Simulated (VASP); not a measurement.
Input:

```yaml
crystal:
  lattice:
    - [0.00000, 2.98613, 2.98613]
    - [2.98613, 0.00000, 2.98613]
    - [2.98613, 2.98613, 0.00000]
  atoms:
    - { symbol: Pb, position: [0.00000, 0.00000, 0.00000] }
    - { symbol: S, position: [0.50000, 0.50000, 0.50000] }
```

All values below come from r2SCAN meta-GGA, VASP's PBE PAW potentials (set 64) (plane waves; VASP). Run with 480 eV cut-off, 8×8×8 Γ-centred mesh, Gaussian smearing of 0.050 eV, potentials Pb_d S, no spin–orbit coupling.

Each relaxation starts from this cell; other phases were not tried.

**Question.** The cell is relaxed at 5 GPa. What happens?

**Answer.** The volume per atom goes from 26.63 to 24.76 Å³ (-7.0 %), and the cell becomes a = 5.829 Å, b = 5.829 Å, c = 5.829 Å, α = 90.00°, β = 90.00°, γ = 90.00°, space group Fm-3m. The gap on the mesh goes from 0.70 to 0.40 eV.

**Question.** The cell is relaxed at 20 GPa. What happens?

**Answer.** The volume per atom goes from 26.63 to 21.38 Å³ (-19.7 %), and the cell becomes a = 5.5511 Å, b = 5.5511 Å, c = 5.5511 Å, α = 90.00°, β = 90.00°, γ = 90.00°, space group Fm-3m. The band edges on the mesh, both at L, are 0.40 eV apart, against 0.70 eV before. This is most likely not a gap that has merely shrunk: under pressure the gap at L closes and reopens with the band edges swapped. Without spin–orbit coupling the swapped bands can then cross near L, between the mesh points, so the 0.40 eV should not be read as a true gap.

Failed runs are left out, and for metals the shear rows, which the mesh's noise covers.

The compound is PbS in the rock salt structure.
